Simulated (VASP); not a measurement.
VASP runs on ZrSe$_{2}$ (space group P-3m1) share one base input (PBE GGA, plane waves, VASP's PBE PAW potentials (set 64)) and change the settings named in each case.

### KPOINTS
```
kpoints
0
G
8 8 4
```

### INCAR
```
SYSTEM=ZrSe2
ISIF=2   # forces and stress, cell fixed
ENCUT=300   # plane-wave cut-off (eV)
LWAVE=F
GGA=PE   # PBE
ALGO=Normal
LASPH=T
NELM=100   # most electronic steps
PREC=Accurate
SIGMA=0.05   # width (eV)
EDIFF=1E-6   # SCF stop (eV)
LCHARG=F
LMAXMIX=4   # l cut-off of mixed one-centre charges
LREAL=F   # projection in real space or not
ISMEAR=-1   # Fermi-Dirac
```

File POSCAR:
```
ZrSe2
1
    3.7429300000     0.0000000000     0.0000000000
   -1.8714650000     3.2414730000     0.0000000000
    0.0000000000     0.0000000000     6.2853520000
Zr Se
1 2
Direct
  0.0000000000   0.0000000000   0.0000000000
  0.6666670000   0.3333330000   0.7558800000
  0.3333330000   0.6666670000   0.2441200000
```

POTCAR, in this order: Zr_sv Se (PBE.64 set). Program: vasp_std.

```
change                                                                                                                          E(σ→0) (eV/atom)  pressure (GPa)  −TS (eV)
------------------------------------------------------------------------------------------------------------------------------  ----------------  --------------  --------
base run                                                                                                                                 -6.5025            5.07   -0.0005
GGA = PS                                                                                                                                 -6.9246            1.90   -0.0008
GGA_COMPAT = .FALSE., LNONCOLLINEAR = .TRUE., LSORBIT = .TRUE., MAGMOM = 0.0 0.0 0.0 0.0 0.0 0.0 0.0 0.0 0.0, program vasp_ncl           -6.5387            5.07   -0.0011
KPOINTS 3×3×2 Γ-centred mesh                                                                                                             -6.4123            6.04   -0.0015
LDAU = .TRUE., LDAUJ = 0 0, LDAUL = 2 -1, LDAUTYPE = 2, LDAUU = 8.0 0                                                                    -5.0270           12.40    0.0000
```
 Energies of different potentials or functionals have different zeros.

The structure comes from a computed database's ZrSe2 entry; how it stands against other phases isn't given here. The cell was not relaxed at this level, its lattice was scaled by up to 2.5 %.
